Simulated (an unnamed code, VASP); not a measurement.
# Cross-check of LiMgOF between VASP and the unnamed code

Aim: how closely do two programs agree when they are given the same cell, functional and k mesh? The cell is generated by rule, not measured, and may not be a known phase. The two relaxations start from unlike cells of this crystal (the structure described is the unnamed code's start), so only their ends are compared.

Program: the unnamed code. Level of theory: plane waves, with VASP 6.6.1 beside it; LDA. Results are calculated unless marked as measured.

### Step 1. Set-up

Symmetry: P4mm, No. 99, tetragonal system. Conventional cell: a = 2.915 Å, b = 2.915 Å, c = 4.125 Å, α = 90.00°, β = 90.00°, γ = 90.00°. Li has 2 O at 1.97 to 2.16 Å and 4 F at 2.06 Å nearest. Nearest to F lie 2 Mg at 1.97 to 2.16 Å and 4 Li at 2.06 Å. Nearest to Mg lie 2 F at 1.97 to 2.16 Å and 4 O at 2.06 Å. Nearest to O lie 2 Li at 1.97 to 2.16 Å and 4 Mg at 2.06 Å. It derives from LiF. Farther neighbours and most contacts between anions are not listed.

As a file:

```
Li F Mg O
1.0
     2.91505    0.00000    0.00000
     0.00000    2.91505    0.00000
     0.00000    0.00000    4.12467
Li F Mg O
1 1 1 1
Direct
  0.00000 0.00000 0.26146
  0.50000 0.50000 0.26146
  0.50000 0.50000 0.73854
  0.00000 0.00000 0.73854
```

### Step 2. VASP: relaxation of cell and atoms, LDA, pair 1

The relaxed volume is the usual yardstick between codes: in a stiff, nearly cubic crystal its relative difference is about their pressure difference at one cell divided by the bulk modulus.

Lines of VASP's logs that name or quote its potential files are left out.

The input, INCAR:

```
SYSTEM = LiMgOF
PREC = Accurate
ENCUT = 750
EDIFF = 1E-07
NELM = 120
ISMEAR = -1
SIGMA = 0.02
LREAL = .FALSE.
ALGO = Normal
GGA = PW92
NBANDS = 15
LORBIT = 11
LWAVE = .FALSE.
LCHARG = .FALSE.
ISIF = 3
IBRION = 2
NSW = 80
EDIFFG = -0.005
LASPH = .TRUE.
GGA_COMPAT = .FALSE.
NELMIN = 4
EFERMI = MIDGAP
KPAR = 4
```

The input, POSCAR:

```
LiMgOF
1.0
    2.8613228423      0.0000000000      0.0000000000
    0.0000000000      2.8613228423      0.0000000000
    0.0000000000      0.0000000000      4.0738023446
Li F Mg O
1 1 1 1
Direct
    0.0000000000      0.0000000000      0.2500555505
    0.5000000000      0.5000000000      0.2499766539
    0.5000000000      0.5000000000      0.7499970105
    0.0000000000      0.0000000000      0.7499712699
```

The input, KPOINTS:

```
Automatic mesh
0
Gamma
8 8 6
0 0 0
```

Potentials, in the order of the species: Li_sv, F, Mg and O (LDA family, release 64).

Started as:

```bash
> mpirun -np 4 vasp_std
```

Numbers of over 12 decimals in the logs are rounded to 6 here.

What it wrote:

```text
[banner, memory and clock lines left out]
running    4 mpi-ranks, on    1 nodes
 distrk:  each k-point on    1 cores,    4 groups
 distr:  one band on    1 cores,    1 groups

 POSCAR found type information on POSCAR LiF MgO
 POSCAR found :  4 types and       4 ions
|                                                                             |
|               ----> ADVICE to this user running VASP <----                  |
|                                                                             |
|     You enforced a specific xc type in the INCAR file but a different       |
|     [... a line on the potential file left out ...]
|     I HOPE YOU KNOW WHAT YOU ARE DOING!                                     |
|                                                                             |

 LDA part: xc-table for (Slater(with rela. corr.)+PW92), standard interpolation
 POSCAR, INCAR and KPOINTS ok, starting setup
 FFT: planning ... GRIDC
 FFT: planning ... GRID_SOFT
 FFT: planning ... GRID
 WAVECAR not read
 entering main loop
       N       E                     dE             d eps       ncg     rms          rms(c)
DAV:   1     0.105331560238E+03    0.10533E+03   -0.11907E+04  1800   0.160E+03
DAV:   2    -0.193745525331E+02   -0.12471E+03   -0.12190E+03  2213   0.320E+02
DAV:   3    -0.259974969285E+02   -0.66229E+01   -0.66034E+01  3366   0.637E+01
DAV:   4    -0.260444795583E+02   -0.46983E-01   -0.46961E-01  1997   0.553E+00
DAV:   5    -0.260450128224E+02   -0.53326E-03   -0.53325E-03  2518   0.446E-01    0.849E+00
DAV:   6    -0.238547069280E+02    0.21903E+01   -0.66542E+00  1800   0.204E+01    0.266E+00
DAV:   7    -0.238024832898E+02    0.52224E-01   -0.17780E-01  2320   0.370E+00    0.164E+00
DAV:   8    -0.237635197407E+02    0.38964E-01   -0.57569E-02  2367   0.234E+00    0.250E-01
DAV:   9    -0.237627646242E+02    0.75512E-03   -0.38661E-03  2287   0.514E-01    0.859E-02
DAV:  10    -0.237627955713E+02   -0.30947E-04   -0.24809E-04  2248   0.146E-01    0.345E-02
DAV:  11    -0.237627726448E+02    0.22926E-04   -0.86939E-05  2073   0.768E-02    0.880E-03
DAV:  12    -0.237627720734E+02    0.57140E-06   -0.44580E-06  2430   0.199E-02    0.205E-03
DAV:  13    -0.237627720381E+02    0.35311E-07   -0.15222E-07  1797   0.414E-03
   1 F= -.23762772E+02 E0= -.23762772E+02  d E =-.237628E+02
 curvature:   0.00 expect dE= 0.000E+00 dE for cont linesearch  0.000E+00
 trial: gam= 0.00000 g(F)=  0.779E-07 g(S)=  0.194E-04 ort = 0.000E+00 (trialstep = 0.100E+01)
 search vector abs. value=  0.195E-04
 bond charge predicted
       N       E                     dE             d eps       ncg     rms          rms(c)
DAV:   1    -0.237628795229E+02   -0.10745E-03   -0.15245E-03  1821   0.390E-01    0.796E-02
DAV:   2    -0.237627818499E+02    0.97673E-04   -0.33697E-04  1856   0.172E-01    0.133E-02
DAV:   3    -0.237627801677E+02    0.16823E-05   -0.57129E-06  2171   0.235E-02    0.765E-03
DAV:   4    -0.237627792347E+02    0.93298E-06   -0.99039E-07  3260   0.893E-03    0.120E-03
DAV:   5    -0.237627792244E+02    0.10315E-07   -0.85044E-08  1546   0.236E-03
   2 F= -.23762779E+02 E0= -.23762779E+02  d E =-.718629E-05
 trial-energy change:   -0.000007  1 .order   -0.000009   -0.000020    0.000002
 step:   0.8515(harm=  0.9071)  dis= 0.00003  next Energy=   -23.762779 (dE=-0.734E-05)
 reached required accuracy - stopping structural energy minimisation
```

Parts of OUTCAR (step 2):

```text
ion  position               nearest neighbor table
   1  0.000  0.000  0.250-   2 2.02   2 2.02   2 2.02   2 2.02   4 2.04   4 2.04   3 2.87   3 2.87
                             3 2.87   3 2.87   3 2.87   3 2.87   3 2.87   3 2.87
   2  0.500  0.500  0.250-   1 2.02   1 2.02   1 2.02   1 2.02   3 2.04   3 2.04
   3  0.500  0.500  0.750-   4 2.02   4 2.02   4 2.02   4 2.02   2 2.04   2 2.04   1 2.87   1 2.87
                             1 2.87   1 2.87   1 2.87   1 2.87   1 2.87   1 2.87
   4  0.000  0.000  0.750-   3 2.02   3 2.02   3 2.02   3 2.02   1 2.04   1 2.04

  LATTYP: Found a simple tetragonal cell.
 ALAT       =     2.8613228423
 C/A-ratio  =     1.4237478849

 Subroutine GETGRP returns: Found  8 space group operations
 (whereof  8 operations were pure point group operations)

The static configuration has the point symmetry C_4v.

 Found     60 irreducible k-points:

   k-points           NKPTS =     60   k-points in BZ     NKDIM =     60   number of bands    NBANDS=     15

   dimension x,y,z NGX =    28 NGY =   28 NGZ =   36
   dimension x,y,z NGXF=    56 NGYF=   56 NGZF=   72

   ENCUT  =  750.0 eV  55.12 Ry    7.42 a.u.   6.39  6.39  9.10*2*pi/ulx,y,z

   NELECT =      18.0000    total number of electrons

 k-points in reciprocal lattice and weights: Automatic mesh
   0.00000000  0.00000000  0.00000000       0.003
   0.12500000  0.00000000  0.00000000       0.010
   0.25000000  0.00000000  0.00000000       0.010
   0.37500000  0.00000000  0.00000000       0.010
   0.50000000  0.00000000  0.00000000       0.005
   0.12500000  0.12500000  0.00000000       0.010
   0.25000000  0.12500000  0.00000000       0.021
   0.37500000  0.12500000  0.00000000       0.021
   0.50000000  0.12500000  0.00000000       0.010
[...]
0.50000000  0.37500000  0.50000000       0.010
   0.50000000  0.50000000  0.50000000       0.003

 average (electrostatic) potential at core
       1 -62.4492       2 -76.2329       3 -35.2824       4 -70.6436

 E-fermi :   5.3434

 k-point     1 :       0.0000    0.0000    0.0000
  band No.  band energies     occupation
    ...
      5      -1.4933      2.00000
      6      -1.4933      2.00000
      7       1.5839      2.00000
      8       2.4573      2.00000
      9       2.4573      2.00000
     10       8.2296      0.00000
     11      13.3000      0.00000
     12      15.1846      0.00000
     13      15.4729      0.00000
     14      20.2418      0.00000
    ...

 k-point     2 :       0.1250    0.0000    0.0000
  band No.  band energies     occupation
    ...
      5      -1.6965      2.00000
      6      -1.4460      2.00000
      7       1.5186      2.00000
      8       1.8002      2.00000
      9       2.4428      2.00000
     10       8.7409      0.00000
     11      13.5525      0.00000
     12      15.3892      0.00000
     13      15.5062      0.00000
     14      19.0935      0.00000
    ...

 k-point     3 :       0.2500    0.0000    0.0000
  band No.  band energies     occupation
    ...
      5      -2.1435      2.00000
      6      -1.3285      2.00000
      7       0.5043      2.00000
      8       1.3297      2.00000
      9       2.4051      2.00000
     10       9.8023      0.00000
     11      13.5602      0.00000
     12      15.1719      0.00000
     13      16.4830      0.00000
     14      17.0239      0.00000
    ...

  Total        0.0034344      0.0034344      0.0003584      0.0000000      0.0000000      0.0000000
  in kB        0.1651190      0.1651190      0.0172316      0.0000000      0.0000000      0.0000000
  external PRESSURE =       0.1158232 kB  Pullay stress =       0.0000000 kB

  energy-cutoff  :      750.00
  volume of cell :       33.32
      direct lattice vectors                 reciprocal lattice vectors
     2.860505057  0.000000000  0.000000000     0.349588615  0.000000000  0.000000000
     0.000000000  2.860505057  0.000000000     0.000000000  0.349588615  0.000000000
    -0.000000000  0.000000000  4.072715485     0.000000000  0.000000000  0.245536425

 POSITION                                       TOTAL-FORCE (eV/Angst)
 -----------------------------------------------------------------------------------
     -0.00000      0.00000      1.01835         0.000000     -0.000000     -0.000806
      1.43025      1.43025      1.01811        -0.000000     -0.000000      0.000365
      1.43025      1.43025      3.05453        -0.000000      0.000000      0.000057
      2.86051      0.00000      3.05444        -0.000000     -0.000000      0.000384
 -----------------------------------------------------------------------------------
    total drift:                                0.000000     -0.000000     -0.000022

  FREE ENERGIE OF THE ION-ELECTRON SYSTEM (eV)
  ---------------------------------------------------
  free  energy   TOTEN  =       -23.7627792244 eV

  energy  without entropy=      -23.7627792244  energy(sigma->0) =      -23.76277922

 reached required accuracy - stopping structural energy minimisation

 total charge
# of ion       s       p       d       tot
------------------------------------------
    1        2.023   0.081   0.000   2.105
    2        1.719   4.409   0.000   6.128
    3        0.162   0.206   0.093   0.461
    4        1.525   3.564   0.000   5.088
--------------------------------------------------
tot          5.429   8.260   0.093  13.782

[... 3 further parts left out ...]
```

CONTCAR:

```
LiMgOF
   1.00000000000000
     2.8605050567458452    0.0000000000000000    0.0000000000000000
     0.0000000000000000    2.8605050567458452    0.0000000000000000
    -0.0000000000000000    0.0000000000000000    4.0727154845546121
  Li              F               Mg              O
     1     1     1     1
Direct
     0.0000000000000000    0.0000000000000000    0.2500430591957808
     0.5000000000000000    0.5000000000000000    0.2499838908154140
     0.5000000000000000    0.5000000000000000    0.7499982032906279
     1.0000000000000000    0.0000000000000000    0.7499753314981819
```

### Step 3. The unnamed code: relaxation of cell and atoms, LDA, pair 1

The unnamed code runs on its PAW soft_1 files.

Its own start cell and the same functional (in two slightly different forms), mesh and smearing now go to the unnamed code, which takes its cutoff from its data sets.

The input, input.yaml:

```yaml
crystal:
  lattice:
    - [2.9150477054, 0.0, 0.0]
    - [0.0, 2.9150477054, 0.0]
    - [0.0, 0.0, 4.124666222]
  atoms:
    - { symbol: Li, position: [0.0, 0.0, 0.2614554724] }
    - { symbol: F, position: [0.5, 0.5, 0.2614554724] }
    - { symbol: Mg, position: [0.5, 0.5, 0.7385445276] }
    - { symbol: O, position: [0.0, 0.0, 0.7385445276] }
kpoints:
  mp_grid: { grid: [8, 8, 6] }
hamiltonian:
  xc: lda
  pseudopotentials: { kind: paw, paw: { folder: soft_1 }, xc_functional: pbe }
scf:
  occupations: { method: fermi_dirac, width: 0.02 }
relax:
  f_tol: 0.015
  max_steps: 100
  cell: {}
```

Started as:

```bash
> dft run input.yaml --threads 4 --pin off --max-ram 17510MiB --backend cpu --events-out ev --progress --plain --runs-dir out
```

What it wrote:

```text
Engine: dft, aarch64-unknown-linux-gnu
Pseudopotentials: kind: paw
Pseudopotential: Li, paw, valence charge 3, recommended cutoff 420 eV (normal), soft_1/Li.paw
Pseudopotential: F, paw, valence charge 7, recommended cutoff 420 eV (normal), soft_1/F.paw
Pseudopotential: Mg, paw, valence charge 10, recommended cutoff 420 eV (normal), soft_1/Mg.paw
Pseudopotential: O, paw, valence charge 6, recommended cutoff 420 eV (normal), soft_1/O.paw
Functional definition: SPW92
  exchange = slater_x
  correlation = pw_c
Crystal: 4 atoms, lattice volume = 35.049 Å³
Basis set: ecut = 420 eV, 673 PW (Γ)
Bands: 17, of which v1, the nominal top of the filled ones, is band 13 counted from 1 (12 counted from 0)
Symmetry: 8 space group operations
Space group: P4mm (ITA 99), of the structure as read, at distance tolerance 3.3e-5 Å
k-points: 60 of 384 (time reversal used)
Non-local potential: Li, projectors of the file, l = 0: 3, l = 1: 2, l = 2: 1
Non-local potential: F, projectors of the file, l = 0: 2, l = 1: 2, l = 2: 1
Non-local potential: Mg, projectors of the file, l = 0: 3, l = 1: 2, l = 2: 1
Non-local potential: O, projectors of the file, l = 0: 2, l = 1: 2, l = 2: 1
PAW form: soft (Blöchl's): semilocal exchange-correlation on the pseudo side does not see the compensation charge
PAW frozen core: F, regenerated for the run's functional, and the local potential with it (the file was generated under x = pbe(κ = 0.804, μ = 0.219515), c = pbe(β = 0.066725))
PAW frozen core: Mg, regenerated for the run's functional, and the local potential with it (the file was generated under x = pbe(κ = 0.804, μ = 0.219515), c = pbe(β = 0.066725))
PAW frozen core: O, regenerated for the run's functional, and the local potential with it (the file was generated under x = pbe(κ = 0.804, μ = 0.219515), c = pbe(β = 0.066725))
PAW one-centre angular grid: Li, 110 points (default); XC on 64 Gauss nodes
PAW one-centre angular grid: F, 110 points (default); XC on 64 Gauss nodes
PAW one-centre angular grid: Mg, 110 points (default); XC on 64 Gauss nodes
PAW one-centre angular grid: O, 110 points (default); XC on 64 Gauss nodes
Initial density: superposition of atomic densities (chi_scale 0.1, normalization cell, long waves kept (reshape's long-wave potential 0.07 eV rms))
Initial wavefunctions: pseudopotential atomic-orbital guess
Functional: x = slater, c = lda
SCF iter   1: F=—  HF=-3462.110420 eV  |F-HF|=—  |Δ(HF+E_count)|=         —  Δρ=1.99e-1  dr2=1.28e1  ethr=3.10e-3  ⟨swp⟩=6.0  Hψ=5338  notcnv=0
preconditioner: auto → none  [insulator: Δε(μ)=3.341 eV  Ē_g=16.646 eV  σ=0.020 eV  W_gap=1.00  n_scr=6 (ndim 8)  ℏωp=25.1 eV  f_vac=0.000  D(μ)=0.00/eV (n_scr^D=0)  ε∞_Penn≈3.3]
SCF iter   2: F=—  HF=-3459.045690 eV  |F-HF|=—  |Δ(HF+E_count)|=    3.06e0  Δρ=5.15e-2  dr2=1.57e0  ethr=3.10e-3  ⟨swp⟩=3.2  Hψ=2627  notcnv=0
SCF iter   3: F=—  HF=-3458.504958 eV  |F-HF|=—  |Δ(HF+E_count)|=   5.41e-1  Δρ=1.33e-2  dr2=1.17e-1  ethr=3.10e-3  ⟨swp⟩=3.0  Hψ=1830  notcnv=0
SCF iter   4: F=—  HF=-3458.459388 eV  |F-HF|=—  |Δ(HF+E_count)|=   4.56e-2  Δρ=1.90e-3  dr2=7.68e-4  ethr=4.48e-4  ⟨swp⟩=2.5  Hψ=1810  notcnv=0
SCF iter   5: F=—  HF=-3458.459371 eV  |F-HF|=—  |Δ(HF+E_count)|=   1.78e-5  Δρ=5.17e-4  dr2=4.37e-5  ethr=2.96e-6  ⟨swp⟩=2.0  Hψ=1876  notcnv=0
SCF iter   6: F=—  HF=-3458.459369 eV  |F-HF|=—  |Δ(HF+E_count)|=   1.78e-6  Δρ=7.64e-5  dr2=2.10e-6  ethr=1.68e-7  ⟨swp⟩=3.0  Hψ=1774  notcnv=0
SCF iter   7: F=-3458.459368 eV  HF=-3458.459368 eV  |F-HF|=7.65e-9  |Δ(HF+E_count)|=   7.55e-7  Δρ=1.08e-5  dr2=2.29e-8  ethr=3.85e-10  ⟨swp⟩=3.6  Hψ=4266  notcnv=0
SCF 1 converged in 7 iterations: F = -3458.459368 eV  dr2 = 2.29e-8
  greatest PAW one-centre occupation: 1.000 electrons in one spin orbital (limit 2), on the Mg atom at site 2 (counted from 0), in its partial waves of l = 1
relax step   1: F+E_penalty+E_count = -3458.45936810 eV  Δ(F+E_penalty+E_count) = +0.000e0 eV  max|allowed force component| = 6.762e-1 eV/Å  Δτ_max = 0.0000 Å  P = -3.931 GPa  Ω = 35.049 Å³  (7 SCF iters, dr2 threshold 1.00e-7 eV, accepted)
[...]
relax step   6: F+E_penalty+E_count = -3458.52297640 eV  Δ(F+E_penalty+E_count) = +3.591e-3 eV  max|allowed force component| = 7.453e-5 eV/Å  Δτ_max = 0.0000 Å  P = -0.227 GPa  Ω = 33.775 Å³  stress off target by 2.67e-1 GPa  SCF on the basis re-selected at this cell (its energy is not comparable with the rows above)  (6 SCF iters)
[...]
relax step   7: F+E_penalty+E_count = -3458.52321799 eV  Δ(F+E_penalty+E_count) = -2.416e-4 eV  max|allowed force component| = 1.784e-5 eV/Å  Δτ_max = 0.0000 Å  P = -0.004 GPa  Ω = 33.720 Å³  energy of the carried Pulay correction = +1.982e-4 eV  (6 SCF iters, dr2 threshold 1.79e-7 eV, accepted)
[...]
relax step   8: F+E_penalty+E_count = -3458.52290848 eV  Δ(F+E_penalty+E_count) = +3.095e-4 eV  max|allowed force component| = 1.764e-5 eV/Å  Δτ_max = 0.0000 Å  P = -0.010 GPa  Ω = 33.720 Å³  stress off target by 1.14e-2 GPa  SCF on the basis re-selected at this cell (its energy is not comparable with the rows above)  (8 SCF iters)
basis re-selected at this cell: Δ(F+E_penalty+E_count) = +3.095e-4 eV, ΔP = -0.006 GPa vs the last step (what re-selecting the basis moved, of the pressure what is left beyond the Pulay correction that the steps carried, after the strain that the cell walked since its last selection, with what the two solves' SCF thresholds leave and, on support functions, any second-order correction that the steps lacked; it is no m [...]
SCF converged after 8 iterations
Free energy (F): -3458.522908 eV
Harris-Foulkes:  -3458.522908 eV  (|F-HF|=9.09e-13)
Internal energy: -3458.522908 eV  (E = F + TS)
E sigma→0 (E₀):  -3458.522908 eV
Fermi energy:    8.779045 eV
--- Per-component energies (eV) ---
  E_band       = -416.192259
  E_kinetic    = 458.572975
  E_local      = -2428.755212  (includes V_loc(G=0)·N_el)
  E_nonlocal   = 319.883386
  E_hartree    = 825.476525
  E_xc         = -184.821007
  E_vxc        = -238.975459  (∫ρ·V_xc dr)
  E_paw        = -644.887182  (= ΣΔE_a)
  E_vpaw       = -177.872791  (= ΣTr[D̂ρ^β])
  E_aug_tail   = 0.001791  (compensation charges beyond the density's cutoff)
  E_ewald      = -1804.354839
  E_core_change = 0.360653  (= ΣΔE_core)
  E_smearing   = -0.000000  (= −TS)
  E_closure    = 0.000000  (closes the sum)
  Σ components = -3458.522908   (vs F -3458.522908, Δ=0.00e0)
--- Forces (eV/Å), atoms counted from 1 ---
  atom   1  Li    -0.00000000    -0.00000000    -0.00001292
  atom   2  F     -0.00000000    -0.00000000    -0.00001034
  atom   3  Mg     0.00000000    -0.00000000     0.00000563
  atom   4  O      0.00000000    -0.00000000     0.00001764
  max |Σ_I F_I| component: 3.53e-10 eV/Å
--- Stress (GPa, compression-positive) ---
       -0.011353       0.000000      -0.000000
        0.000000      -0.011353      -0.000000
       -0.000000      -0.000000      -0.007892
  P = ⅓ Tr σ = -0.0102 GPa (-0.102 kbar)
--- Relaxed structure (6 steps of the walk, 6 accepted, 2 SCFs on fresh bases) ---
  F+E_penalty+E_count = -3458.52290848 eV   max|allowed force component| = 1.764e-5 eV/Å   (the final SCF, on the basis selected at the relaxed cell)
  cell:  # Å, volume = 33.7205 Å³
    - [2.868724, 0.0, 0]
    - [0.0, 2.868724, 0.0]
    - [0, 0.0, 4.097471]
  atoms:
    - { symbol: Li, position: [0, 0.0, 0.250001] }
    - { symbol: F, position: [0.5, 0.5, 0.250000] }
    - { symbol: Mg, position: [0.5, 0.5, 0.750000] }
    - { symbol: O, position: [0, 0.0, 0.749999] }
```

Elapsed: 6.3 s, on 4 threads of Arm Neoverse V2, shared host; peak memory 0.34 GiB.

### Step 4. Side by side

Known differences besides the potentials themselves: the data sets hold 26 valence electrons in the unnamed code (on its PAW soft_1 files) and 18 in VASP; the cutoff is 420 eV in the unnamed code and 750 eV in VASP; VASP's log shows a relativistic correction to its local exchange, the unnamed code's none; the unnamed code adds a Pulay correction to the stress that steers its cell, VASP none. Total energies have different zeros and are not compared.

Compared:

```csv
quantity,unnamed code,VASP,difference
volume (Å³),33.72,33.32,+1.19 %
"edge a after relaxation, in the typed setting (Å)",2.869,2.861,+0.29 %
"edge c after relaxation, in the typed setting (Å)",4.098,4.073,+0.61 %
```

(Part 1 of 2 ends here.)

[Lines on the potential files, build, host, timing and source positions are cut from VASP's logs without a mark.]

[Logs are printed without paths, hosts, clocks, repeated set-up lines and the standing remarks that a program may print on its own settings, such as how far it seeks lower states.]

[Hosts, paths, dates, database ids (printed as entryN), source tags and the programs' standing remarks are cut or masked in the printed files.]

[VASP runs that did not converge can be left out without a line of their own.]
